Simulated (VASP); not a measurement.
Computed with LDA (Ceperley-Alder, Perdew-Zunger), VASP's LDA PAW potentials (set 64) (plane waves; VASP 6.6.1).

The input files of a VASP run:

File KPOINTS:
```
Automatic mesh
0
gamma
7 7 7
0 0 0
```

POSCAR:
```
HgTe
1
    0.0000000000     3.3347290000     3.3347290000
    3.3347290000     0.0000000000     3.3347290000
    3.3347290000     3.3347290000     0.0000000000
Hg Te
1 1
Direct
  0.0000000000   0.0000000000   0.0000000000
  0.2500000000   0.2500000000   0.2500000000
```

**INCAR**
```
SYSTEM = HgTe
PREC = Accurate
ENCUT = 300
EDIFF = 1E-6
NELM = 100
ALGO = Normal
LREAL = .FALSE.
LASPH = .TRUE.
ISMEAR = 0
SIGMA = 0.136
LMAXMIX = 6
LWAVE = .FALSE.
LCHARG = .FALSE.
ISIF = 2
```

POTCAR, in this order: Hg Te (LDA.64 set). Program: vasp_std.

Output

### OSZICAR
```
       N       E                     dE             d eps       ncg     rms          rms(c)
DAV:   1     0.779907058731E+02    0.77991E+02   -0.58657E+03   528   0.750E+02
DAV:   2    -0.215602345514E+01   -0.80147E+02   -0.75916E+02   615   0.218E+02
DAV:   3    -0.512635206669E+01   -0.29703E+01   -0.29627E+01   605   0.450E+01
DAV:   4    -0.515810459041E+01   -0.31753E-01   -0.31751E-01   745   0.407E+00
DAV:   5    -0.515817108333E+01   -0.66493E-04   -0.66493E-04   610   0.168E-01    0.658E+00
DAV:   6    -0.495976217813E+01    0.19841E+00   -0.46570E-01   590   0.954E+00    0.540E+00
DAV:   7    -0.494678360890E+01    0.12979E-01   -0.85777E-02   570   0.222E+00    0.206E+00
DAV:   8    -0.494395424755E+01    0.28294E-02   -0.86169E-03   545   0.122E+00    0.494E-01
DAV:   9    -0.494356808041E+01    0.38617E-03   -0.77049E-04   620   0.309E-01    0.102E-01
DAV:  10    -0.494356381821E+01    0.42622E-05   -0.67673E-05   565   0.835E-02    0.492E-02
DAV:  11    -0.494356535778E+01   -0.15396E-05   -0.11001E-05   611   0.294E-02    0.155E-02
DAV:  12    -0.494356482298E+01    0.53480E-06   -0.16221E-06   384   0.975E-03
   1 F= -.49435648E+01 E0= -.49431797E+01  d E =-.770240E-03
```

File OUTCAR:
```
------------------------ aborting loop because EDIFF is reached ----------------------------------------
  FORCE on cell =-STRESS in cart. coord.  units (eV):
  Direction    XX          YY          ZZ          XY          YZ          ZX
  --------------------------------------------------------------------------------------
  Total       -1.8152868     -1.8152868     -1.8152868      0.0000000      0.0000000     -0.0000000
  in kB      -39.2142763    -39.2142763    -39.2142763      0.0000000      0.0000000     -0.0000000
  external PRESSURE =     -39.2142763 kB  Pullay stress =       0.0000000 kB
  volume of cell :       74.17
      direct lattice vectors                 reciprocal lattice vectors
     0.000000000  3.334729000  3.334729000    -0.149937221  0.149937221  0.149937221
     3.334729000  0.000000000  3.334729000     0.149937221 -0.149937221  0.149937221
     3.334729000  3.334729000  0.000000000     0.149937221  0.149937221 -0.149937221
 POSITION                                       TOTAL-FORCE (eV/Angst)
 -----------------------------------------------------------------------------------
      0.00000      0.00000      0.00000        -0.000000     -0.000000     -0.000000
      1.66736      1.66736      1.66736         0.000000      0.000000      0.000000
 -----------------------------------------------------------------------------------
    total drift:                                0.000000      0.000000     -0.000000
  FREE ENERGIE OF THE ION-ELECTRON SYSTEM (eV)
  ---------------------------------------------------
  free  energy   TOTEN  =        -4.9435648230 eV

  energy  without entropy=       -4.9427945833  energy(sigma->0) =       -4.94317970
```
(Selected blocks of OUTCAR.)

The structure comes from a computed database's HgTe entry; how it stands against other phases isn't given here. The cell was not relaxed at this level.
